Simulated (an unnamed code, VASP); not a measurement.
# GaAsCl2 (honeycomb GaAs sheet capped with Cl on both sides) in two plane-wave programs

Wanted: the spread between two codes on one cell, functional and k mesh. Of the first pair: The structure shown is the end of the unnamed-code relaxation below.

Method: plane waves, with VASP 6.6.1 beside it; PBE, in the unnamed code.

## 1. Starting point

The cell holds 4 atoms: 1 Ga, 1 As and 2 Cl. Cell: a = 4.191 Å, b = 4.191 Å, c = 18.050 Å, α = 90.0°, β = 90.0°, γ = 120.0°. As first built, before any earlier steps moved the atoms or strained the cell (in the runner's words): own sheet built from covalent radii; start for a relaxation. Vacuum lies along c.

## 2. The unnamed code: relaxation, PBE

The unnamed code runs on its default PAW (the set named soft_2) files.

This run makes the geometry at which the two programs are then compared.

The input, input.yaml:

```yaml
crystal:
  lattice:
    - [4.1909577719, -2.85e-07, 0.0]
    - [-2.0954786391, 3.6294760392, 0.0]
    - [0.0, 0.0, 18.05]
  atoms:
    - { symbol: Ga, position: [0.3333333333, 0.6666666667, 0.5204242573] }
    - { symbol: As, position: [0.6666666667, 0.3333333333, 0.4803466034] }
    - { symbol: Cl, position: [0.3333333333, 0.6666666667, 0.6403632664] }
    - { symbol: Cl, position: [0.6666666667, 0.3333333333, 0.358865883] }
kpoints:
  mp_grid: { grid: [7, 7, 1] }
scf:
  occupations: { method: fermi_dirac, width: 0.05 }
  max_iter: 100
hamiltonian:
  xc: pbe
relax:
  adjacent_minimum: "off"
  f_tol: 0.01
  max_steps: 60
  cell: { fix: [c, alpha, beta] }
```

On the command line:

```bash
> dft run input.yaml --threads 4 --pin off --max-ram 10240MiB --backend cpu --events-out ev --progress --plain --runs-dir out
```

Numbers of over 12 decimals in the logs are rounded to 6 here.

The program printed:

```text
Engine: dft, aarch64-unknown-linux-gnu
Pseudopotentials: kind: paw
Pseudopotential: Ga, paw, valence charge 13, recommended cutoff 420 eV (normal), Ga.paw
Pseudopotential: As, paw, valence charge 15, recommended cutoff 420 eV (normal), As.paw
Pseudopotential: Cl, paw, valence charge 7, recommended cutoff 420 eV (normal), Cl.paw
Functional definition: PBE
  parameter kappa = 0.804
  parameter beta = 0.066725
  exchange = pbe_x(kappa = kappa, mu = beta*pi^2/3)
  correlation = pbe_c(beta = beta)
Crystal: 4 atoms, lattice volume = 274.558 Å³
Basis set: ecut = 420 eV, 5263 PW (Γ), exchange–correlation on 60×60×250 points (8 copies of the dense FFT grid, shifted against one another)
Bands: 26, of which v1, the nominal top of the filled ones, is band 21 counted from 1 (20 counted from 0)
Symmetry: 6 space group operations
Space group: P3m1 (ITA 156), of the structure as read, at distance tolerance 6.5e-5 Å
k-points: 8 of 49 (time reversal used)
Non-local potential: Ga, projectors of the file, l = 0: 2, l = 1: 2, l = 2: 3, l = 3: 1
Non-local potential: As, projectors of the file, l = 0: 2, l = 1: 2, l = 2: 3, l = 3: 1
Non-local potential: Cl, projectors of the file, l = 0: 2, l = 1: 2, l = 2: 2
PAW form: soft (Blöchl's): semilocal exchange-correlation on the pseudo side does not see the compensation charge
PAW one-centre angular grid: Ga, 590 points (default); XC on 64 Gauss nodes
PAW one-centre angular grid: As, 590 points (default); XC on 64 Gauss nodes
PAW one-centre angular grid: Cl, 110 points (default); XC on 64 Gauss nodes
Initial density: superposition of atomic densities (neutral atoms: chi_scale 0, normalization atom), corrected by the library's trained network
Initial wavefunctions: pseudopotential atomic-orbital guess
Functional: x = pbe(κ = 0.804, μ = 0.219515), c = pbe(β = 0.066725)
SCF iter   1: F=—  HF=-10800.637189 eV  |F-HF|=—  |Δ(HF+E_count)|=         —  Δρ=1.41e-3  dr2=7.94e-3  ethr=1.77e-3  ⟨swp⟩=6.8  Hψ=1069  notcnv=0
preconditioner: auto → Resta (q_TF=auto, 1.995 Å⁻¹)  ε∞=1.9  [insulator: Δε(μ)=0.686 eV  Ē_g=13.022 eV  σ=0.050 eV  W_gap=1.00  n_scr=40 (ndim 8)  ℏωp=12.7 eV  f_vac=0.583  D(μ)=0.00/eV (n_scr^D=0)  ε∞_Penn≈1.9  vacuum switching on, ρ_ref=1.2e-2 e/Å³]
SCF iter   2: F=—  HF=-10800.636554 eV  |F-HF|=—  |Δ(HF+E_count)|=   6.35e-4  Δρ=5.58e-4  dr2=1.08e-3  ethr=1.89e-5  ⟨swp⟩=2.1  Hψ=359  notcnv=0  defer=4
SCF iter   3: F=—  HF=-10800.636702 eV  |F-HF|=—  |Δ(HF+E_count)|=   1.48e-4  Δρ=2.84e-4  dr2=3.20e-4  ethr=2.58e-6  ⟨swp⟩=2.5  Hψ=326  notcnv=0  defer=4
SCF iter   4: F=—  HF=-10800.636835 eV  |F-HF|=—  |Δ(HF+E_count)|=   1.33e-4  Δρ=7.42e-5  dr2=3.56e-5  ethr=7.62e-7  ⟨swp⟩=2.0  Hψ=269  notcnv=0  defer=4
SCF iter   5: F=—  HF=-10800.636684 eV  |F-HF|=—  |Δ(HF+E_count)|=   1.51e-4  Δρ=2.54e-5  dr2=3.44e-6  ethr=8.49e-8  ⟨swp⟩=2.9  Hψ=373  notcnv=0  defer=6
SCF iter   6: F=—  HF=-10800.636685 eV  |F-HF|=—  |Δ(HF+E_count)|=   8.59e-7  Δρ=1.10e-5  dr2=3.83e-7  ethr=8.19e-9  ⟨swp⟩=2.0  Hψ=369  notcnv=0  defer=6
SCF iter   7: F=-10800.636685 eV  HF=-10800.636685 eV  |F-HF|=2.31e-8  |Δ(HF+E_count)|=   6.26e-7  Δρ=4.03e-6  dr2=9.08e-8  ethr=2.38e-10  ⟨swp⟩=5.0  Hψ=758  notcnv=0
SCF 1 converged in 7 iterations: F = -10800.636685 eV  dr2 = 9.08e-8
  greatest PAW one-centre occupation: 0.999 electrons in one spin orbital (limit 2), on the As atom at site 1 (counted from 0), in its partial waves of l = 2
relax step   1: F+E_penalty+E_count = -10800.63668546 eV  Δ(F+E_penalty+E_count) = +0.000e0 eV  max|allowed force component| = 8.727e-3 eV/Å  Δτ_max = 0.0000 Å  P = -0.029 GPa  Ω = 274.558 Å³  fix = [c, alpha, beta]  reactions: c -0.020 GPa  (7 SCF iters, dr2 threshold 1.00e-7 eV, accepted)
Initial density: handed on by an earlier stage of this run
Initial wavefunctions: pseudopotential atomic-orbital guess (no wavefunctions were taken with the density)
iter 1 solved again at ethr=3.42e-7 eV; its pass at ethr=3.10e-3 eV (dr2=1.43e-4 eV) is discarded
SCF iter   1: F=—  HF=-10800.636853 eV  |F-HF|=—  |Δ(HF+E_count)|=         —  Δρ=4.01e-6  dr2=9.10e-8  ethr=3.42e-7  ⟨swp⟩=3.0  Hψ=1588  notcnv=0
eigensolver tolerance schedule: the retry pair's looser diagonalisation over-reported the residual by 1576.18 of it (diagonalisation noise at 0.21 of the residual, at the tolerance the schedule requests for it); recorded, not acted on — ethr = c·dr2/N_el stays at c = 1.0e-1
preconditioner: auto → Resta (q_TF=auto, 1.995 Å⁻¹)  ε∞=1.9  [insulator: Δε(μ)=0.706 eV  Ē_g=13.031 eV  σ=0.050 eV  W_gap=1.00  n_scr=40 (ndim 8)  ℏωp=12.7 eV  f_vac=0.583  D(μ)=0.00/eV (n_scr^D=0)  ε∞_Penn≈1.9  vacuum switching on, ρ_ref=1.2e-2 e/Å³]
SCF iter   2: F=—  HF=-10800.636685 eV  |F-HF|=—  |Δ(HF+E_count)|=   1.67e-4  Δρ=1.84e-6  dr2=1.23e-8  ethr=2.17e-10  ⟨swp⟩=3.0  Hψ=445  notcnv=0
SCF iter   3: F=—  HF=-10800.636685 eV  |F-HF|=—  |Δ(HF+E_count)|=   1.91e-8  Δρ=1.05e-6  dr2=3.84e-9  ethr=2.92e-11  ⟨swp⟩=2.0  Hψ=270  notcnv=0
SCF iter   4: F=—  HF=-10800.636686 eV  |F-HF|=—  |Δ(HF+E_count)|=   1.18e-8  Δρ=4.23e-7  dr2=6.51e-10  ethr=9.15e-12  ⟨swp⟩=2.0  Hψ=281  notcnv=0
SCF iter   5: F=-10800.636686 eV  HF=-10800.636686 eV  |F-HF|=1.02e-10  |Δ(HF+E_count)|=  4.84e-10  Δρ=8.84e-8  dr2=2.51e-11  ethr=1.00e-12  ⟨swp⟩=3.4  Hψ=913  notcnv=0
SCF 2 converged in 5 iterations: F = -10800.636686 eV  dr2 = 2.51e-11
relax step   2: F+E_penalty+E_count = -10800.63668551 eV  Δ(F+E_penalty+E_count) = -5.020e-8 eV  max|allowed force component| = 8.902e-3 eV/Å  Δτ_max = 0.0000 Å  P = -0.029 GPa  Ω = 274.558 Å³  fix = [c, alpha, beta]  reactions: c -0.020 GPa  stress off target by 3.32e-2 GPa on what of the cell is left free  SCF on the basis re-selected at this cell (its energy is not comparable with the rows above)  (5 SCF iters)
basis re-selected at this cell: Δ(F+E_penalty+E_count) = -5.020e-8 eV, ΔP = -0.000 GPa vs the last step (what re-selecting the basis moved, of the pressure what is left beyond the Pulay correction that the steps carried, after the strain that the cell walked since its last selection, with what the two solves' SCF thresholds leave and, on support functions, any second-order correction that the steps lacked; it is no m [...]
SCF converged after 5 iterations
Free energy (F): -10800.636686 eV
Harris-Foulkes:  -10800.636686 eV  (|F-HF|=1.02e-10)
Internal energy: -10800.636643 eV  (E = F + TS)
E sigma→0 (E₀):  -10800.636664 eV
Entropy (-TS):   -0.000042 eV (-0.011 meV/atom)
Fermi energy:    -2.232973 eV
--- Per-component energies (eV) ---
  E_band       = -732.208109
  E_kinetic    = 537.384637
  E_local      = -20660.199461  (includes V_loc(G=0)·N_el)
  E_nonlocal   = -187.301109
  E_hartree    = 10065.473928
  E_xc         = -359.999297
  E_vxc        = -377.777291  (∫ρ·V_xc dr)
  E_paw        = -5143.896275  (= ΣΔE_a)
  E_vpaw       = -175.262675  (= ΣTr[D̂ρ^β])
  E_aug_tail   = 0.000094  (compensation charges beyond the density's cutoff)
  E_ewald      = 4947.900839
  E_smearing   = -0.000042  (= −TS)
  E_closure    = 0.000000  (closes the sum)
  Σ components = -10800.636686   (vs F -10800.636686, Δ=0.00e0)
--- Forces (eV/Å), atoms counted from 1 ---
  atom   1  Ga     0.00000000     0.00000000    -0.00025122
  atom   2  As    -0.00000000    -0.00000000    -0.00514070
  atom   3  Cl     0.00000000     0.00000000    -0.00351104
  atom   4  Cl     0.00000000     0.00000000     0.00890161
  max |Σ_I F_I| component: 1.35e-6 eV/Å
--- Stress (GPa, compression-positive) ---
       -0.033184       0.000000       0.000000
        0.000000      -0.033184      -0.000000
        0.000000      -0.000000      -0.019794
  P = ⅓ Tr σ = -0.0287 GPa (-0.287 kbar)
--- Relaxed structure (1 steps of the walk, 1 accepted, 1 SCFs on fresh bases) ---
  F+E_penalty+E_count = -10800.63668551 eV   max|allowed force component| = 8.902e-3 eV/Å   (the final SCF, on the basis selected at the relaxed cell)
  cell:  # Å, volume = 274.5582 Å³
    - [4.190958, -2.850189138373358e-7, 0.0]
    - [-2.095479, 3.629476, 0.0]
    - [0.0, 0.0, 18.05]
  atoms:
    - { symbol: Ga, position: [0.333333, 0.666667, 0.520424] }
    - { symbol: As, position: [0.666667, 0.333333, 0.480347] }
    - { symbol: Cl, position: [0.333333, 0.666667, 0.640363] }
    - { symbol: Cl, position: [0.666667, 0.333333, 0.358866] }
```

Elapsed: 2.3 s, on 4 threads of Arm Neoverse V2, shared host; peak memory 0.54 GiB.

Reading the cycles: dr2 is the Hartree energy of the density residual (eV), the measure of convergence; HF is the Harris–Foulkes estimate of the energy, which meets the free energy F at convergence.

## 3. VASP: single point, PBE, cell relaxed in part, pair 1

The same cell, functional, mesh and smearing now go to VASP, with its own data sets.

Lines of VASP's logs that name or quote its potential files are left out.

The input, INCAR:

```
SYSTEM = GaAsCl2
PREC = Accurate
ENCUT = 500
EDIFF = 1E-06
NELM = 120
ISMEAR = -1
SIGMA = 0.05
LREAL = .FALSE.
ALGO = Normal
GGA = PE
NBANDS = 22
LORBIT = 11
LWAVE = .FALSE.
LCHARG = .FALSE.
ISIF = 2
LASPH = .TRUE.
GGA_COMPAT = .FALSE.
EFERMI = MIDGAP
```

The input, POSCAR:

```
GaAsCl2
1.0
    4.1909577719     -0.0000002850      0.0000000000
   -2.0954786391      3.6294760392      0.0000000000
    0.0000000000      0.0000000000     18.0500000000
Ga As Cl
1 1 2
Direct
    0.3333333333      0.6666666667      0.5204242573
    0.6666666666      0.3333333334      0.4803466034
    0.3333333333      0.6666666667      0.6403632664
    0.6666666666      0.3333333334      0.3588658830
```

The input, KPOINTS:

```
Automatic mesh
0
Gamma
7 7 1
0 0 0
```

PAW data sets: Ga_d, As and Cl (PBE family, release 64).

On the command line:

```bash
> mpirun -np 1 vasp_std
```

The program printed:

```text
[banner, memory and clock lines left out]
running    1 mpi-ranks, on    1 nodes
 distrk:  each k-point on    1 cores,    1 groups
 distr:  one band on    1 cores,    1 groups

 POSCAR found type information on POSCAR GaAsCl
 POSCAR found :  3 types and       4 ions
 LDA part: xc-table for (Slater+PW92), standard interpolation
 POSCAR, INCAR and KPOINTS ok, starting setup
 FFT: planning ... GRIDC
 FFT: planning ... GRID_SOFT
 FFT: planning ... GRID
 WAVECAR not read
 entering main loop
       N       E                     dE             d eps       ncg     rms          rms(c)
DAV:   1     0.248232367537E+03    0.24823E+03   -0.12526E+04   352   0.119E+03
DAV:   2     0.229032029604E+02   -0.22533E+03   -0.21691E+03   504   0.256E+02
DAV:   3    -0.127268858373E+02   -0.35630E+02   -0.35183E+02   454   0.105E+02
DAV:   4    -0.141531926702E+02   -0.14263E+01   -0.14220E+01   476   0.256E+01
DAV:   5    -0.141876933312E+02   -0.34501E-01   -0.34491E-01   460   0.366E+00    0.745E+00
DAV:   6    -0.137759165149E+02    0.41178E+00   -0.53053E-01   556   0.119E+01    0.516E+00
DAV:   7    -0.137388289796E+02    0.37088E-01   -0.53877E-01   514   0.918E+00    0.104E+00
DAV:   8    -0.137265655899E+02    0.12263E-01   -0.14110E-01   488   0.527E+00    0.545E-01
DAV:   9    -0.137279828634E+02   -0.14173E-02   -0.20826E-02   448   0.923E-01    0.193E-01
DAV:  10    -0.137280064776E+02   -0.23614E-04   -0.13679E-03   608   0.521E-01    0.122E-01
DAV:  11    -0.137284512047E+02   -0.44473E-03   -0.94612E-04   448   0.231E-01    0.347E-02
DAV:  12    -0.137285678267E+02   -0.11662E-03   -0.14973E-04   458   0.917E-02    0.267E-02
DAV:  13    -0.137286962729E+02   -0.12845E-03   -0.41523E-05   430   0.720E-02    0.907E-03
DAV:  14    -0.137288421494E+02   -0.14588E-03   -0.33676E-05   424   0.359E-02    0.130E-02
DAV:  15    -0.137289396411E+02   -0.97492E-04   -0.81109E-06   432   0.174E-02    0.872E-03
DAV:  16    -0.137290062197E+02   -0.66579E-04   -0.46162E-06   360   0.171E-02    0.303E-03
DAV:  17    -0.137290749264E+02   -0.68707E-04   -0.40809E-06   342   0.108E-02    0.409E-03
DAV:  18    -0.137290930130E+02   -0.18087E-04   -0.47329E-07   310   0.431E-03    0.267E-03
DAV:  19    -0.137291154333E+02   -0.22420E-04   -0.14702E-06   336   0.410E-03    0.704E-04
DAV:  20    -0.137291181951E+02   -0.27618E-05   -0.70327E-08   302   0.234E-03    0.286E-04
DAV:  21    -0.137291192877E+02   -0.10926E-05   -0.47933E-08   278   0.161E-03    0.361E-04
DAV:  22    -0.137291196693E+02   -0.38165E-06   -0.23538E-08   296   0.916E-04
   1 F= -.13729120E+02 E0= -.13729099E+02  d E =-.407581E-04
```

Parts of OUTCAR (step 3):

```text
ion  position               nearest neighbor table
   1  0.333  0.667  0.520-   3 2.16   2 2.53   2 2.53   2 2.53
   2  0.667  0.333  0.480-   4 2.19   1 2.53   1 2.53   1 2.53
   3  0.333  0.667  0.640-   1 2.16
   4  0.667  0.333  0.359-   2 2.19

  LATTYP: Found a hexagonal cell.
 ALAT       =     4.1909577719
 C/A-ratio  =     4.3068914034

 Subroutine GETGRP returns: Found  6 space group operations
 (whereof  6 operations were pure point group operations)

The static configuration has the point symmetry C_3v.

 Found      8 irreducible k-points:

   k-points           NKPTS =      8   k-points in BZ     NKDIM =      8   number of bands    NBANDS=     22

   dimension x,y,z NGX =    32 NGY =   32 NGZ =  140
   dimension x,y,z NGXF=    64 NGYF=   64 NGZF=  280

   ENCUT  =  500.0 eV  36.75 Ry    6.06 a.u.   7.64  7.64 32.91*2*pi/ulx,y,z

   NELECT =      32.0000    total number of electrons

 k-points in reciprocal lattice and weights: Automatic mesh
   0.00000000  0.00000000  0.00000000       0.020
   0.14285714 -0.00000000  0.00000000       0.122
   0.28571429 -0.00000000  0.00000000       0.122
   0.42857143 -0.00000000  0.00000000       0.122
   0.14285714  0.14285714  0.00000000       0.122
   0.28571429  0.14285714  0.00000000       0.245
   0.42857143  0.14285714  0.00000000       0.122
   0.28571429  0.28571429  0.00000000       0.122

 average (electrostatic) potential at core
       1 -73.4824       2 -58.2438       3 -97.9634       4 -98.8481

 E-fermi :  -3.1407

 k-point     1 :       0.0000    0.0000    0.0000
  band No.  band energies     occupation
    ...
     12      -6.0105      2.00000
     13      -4.9642      2.00000
     14      -4.9642      2.00000
     15      -3.5156      1.99889
     16      -3.5156      1.99889
     17      -2.8049      0.00242
     18      -1.3386      0.00000
     19       1.0772      0.00000
     20       1.0772      0.00000
     21       2.2086      0.00000
    ...

 k-point     2 :       0.1429   -0.0000    0.0000
  band No.  band energies     occupation
    ...
     12      -6.0963      2.00000
     13      -5.1839      2.00000
     14      -5.0267      2.00000
     15      -4.4712      2.00000
     16      -3.6909      1.99997
     17      -1.5740      0.00000
     18      -1.1972      0.00000
     19       0.9674      0.00000
     20       1.6601      0.00000
     21       2.4696      0.00000
    ...

 k-point     3 :       0.2857   -0.0000    0.0000
  band No.  band energies     occupation
    ...
     12      -6.2914      2.00000
     13      -5.5277      2.00000
     14      -5.1595      2.00000
     15      -5.0995      2.00000
     16      -3.9773      2.00000
     17      -1.2419      0.00000
     18      -0.8702      0.00000
     19       1.7620      0.00000
     20       2.7468      0.00000
     21       2.9171      0.00000
    ...

  Total       -0.0610345     -0.0610345     -0.0902949     -0.0000000      0.0000000     -0.0000000
  in kB       -0.3561652     -0.3561652     -0.5269137     -0.0000000      0.0000000     -0.0000000
  external PRESSURE =      -0.4130813 kB  Pullay stress =       0.0000000 kB

  energy-cutoff  :      500.00
  volume of cell :      274.56
      direct lattice vectors                 reciprocal lattice vectors
     4.190957772 -0.000000285  0.000000000     0.238608951  0.137760921  0.000000000
    -2.095478639  3.629476039  0.000000000     0.000000019  0.275521874  0.000000000
     0.000000000  0.000000000 18.050000000     0.000000000  0.000000000  0.055401662

 POSITION                                       TOTAL-FORCE (eV/Angst)
 -----------------------------------------------------------------------------------
      0.00000      2.41965      9.39366        -0.000000      0.000000      0.029195
      2.09548      1.20983      8.67026         0.000000     -0.000000     -0.002133
      0.00000      2.41965     11.55856         0.000000     -0.000000     -0.026591
      2.09548      1.20983      6.47753        -0.000000     -0.000000     -0.000471
 -----------------------------------------------------------------------------------
    total drift:                                0.000003     -0.000002     -0.001124

  FREE ENERGIE OF THE ION-ELECTRON SYSTEM (eV)
  ---------------------------------------------------
  free  energy   TOTEN  =       -13.7291196693 eV

  energy  without entropy=      -13.7290789112  energy(sigma->0) =      -13.72909929

 total charge
# of ion       s       p       d       tot
------------------------------------------
    1        0.868   0.742  10.019  11.629
    2        1.235   1.446   0.054   2.735
    3        1.606   3.497   0.000   5.103
    4        1.610   3.469   0.000   5.079
--------------------------------------------------
tot          5.319   9.153  10.073  24.545

[... 3 further parts left out ...]
```

## 4. Differences

Known differences besides the potentials themselves: the data sets hold 42 valence electrons in the unnamed code (on its default PAW (the set named soft_2) files) and 32 in VASP; the cutoff is 420 eV in the unnamed code and 500 eV in VASP; the unnamed code's pressure holds a Pulay correction, VASP's none. Total energies have different zeros and are not compared.

Both answers:

```tsv
quantity	unnamed code	VASP	difference
pressure (GPa)	-0.03	-0.04	+0.01
gap on the k mesh (eV)	0.706	0.711	-0.004
```

The largest component of a force difference here is 29 meV/Å. A gap on the mesh is an upper bound, since the band edges may lie between its points. Where the cell holds vacuum, a pressure given here is an average over it and none of the material.

## 5. The unnamed code: relaxation, PBE

The two programs are compared at the cell with which this relaxation starts, whose forces are those of its first step.

The structure compared here is the start of the unnamed-code relaxation; VASP solves that cell, so the two are compared at the walk's first step.

The input, input.yaml:

```yaml
crystal:
  lattice:
    - [4.244949, 0.0, 0.0]
    - [-2.122474, 3.676234, 0.0]
    - [0.0, 0.0, 18.05]
  atoms:
    - { symbol: Ga, position: [0.33333333, 0.66666667, 0.51620499] }
    - { symbol: As, position: [0.66666667, 0.33333333, 0.48296399] }
    - { symbol: Cl, position: [0.33333333, 0.66666667, 0.64030471] }
    - { symbol: Cl, position: [0.66666667, 0.33333333, 0.36052632] }
kpoints:
  mp_grid: { grid: [5, 5, 1] }
scf:
  occupations: { method: fermi_dirac, width: 0.05 }
  max_iter: 100
hamiltonian:
  xc: pbe
relax:
  adjacent_minimum: "off"
  f_tol: 0.05
  max_steps: 40
  cell: { fix: [c, alpha, beta] }
```

On the command line:

```bash
> dft run input.yaml --threads 4 --pin off --max-ram 10240MiB --backend cpu --events-out ev --progress --plain --runs-dir out
```

The program printed:

```text
[...]
Crystal: 4 atoms, lattice volume = 281.678 Å³
Basis set: ecut = 420 eV, 5503 PW (Γ), exchange–correlation on 60×60×250 points (8 copies of the dense FFT grid, shifted against one another)
Bands: 26, of which v1, the nominal top of the filled ones, is band 21 counted from 1 (20 counted from 0)
Symmetry: 6 space group operations
[...]
k-points: 5 of 25 (time reversal used)
[...]
--- Relaxed structure (5 steps of the walk, 5 accepted, 1 SCFs on fresh bases) ---
[...]
cell:  # Å, volume = 274.5582 Å³
    - [4.190958, -2.850034820156537e-7, 0]
    - [-2.095479, 3.629476, 0]
    - [0, 0, 18.05]
  atoms:
    - { symbol: Ga, position: [0.333333, 0.666667, 0.520424] }
    - { symbol: As, position: [0.666667, 0.333333, 0.480347] }
    - { symbol: Cl, position: [0.333333, 0.666667, 0.640363] }
    - { symbol: Cl, position: [0.666667, 0.333333, 0.358866] }
[key lines of the parts left out:]
SCF converged after 6 iterations
Free energy (F): -10800.613130 eV
Fermi energy:    -2.230688 eV
P = ⅓ Tr σ = -0.0311 GPa (-0.311 kbar)
```

Run time: 5 s. Hardware: 4 threads of Arm Neoverse V2, shared host; peak memory 0.54 GiB.

(Continued in part 2 of 2.)

[Lines on the potential files, build, host, timing and source positions are cut from VASP's logs without a mark.]

[Logs are printed without paths, hosts, clocks, repeated set-up lines and the standing remarks that a program may print on its own settings, such as how far it seeks lower states.]

[Hosts, paths, dates, database ids (printed as entryN), source tags and the programs' standing remarks are cut or masked in the printed files.]

[VASP runs that did not converge can be left out without a line of their own.]
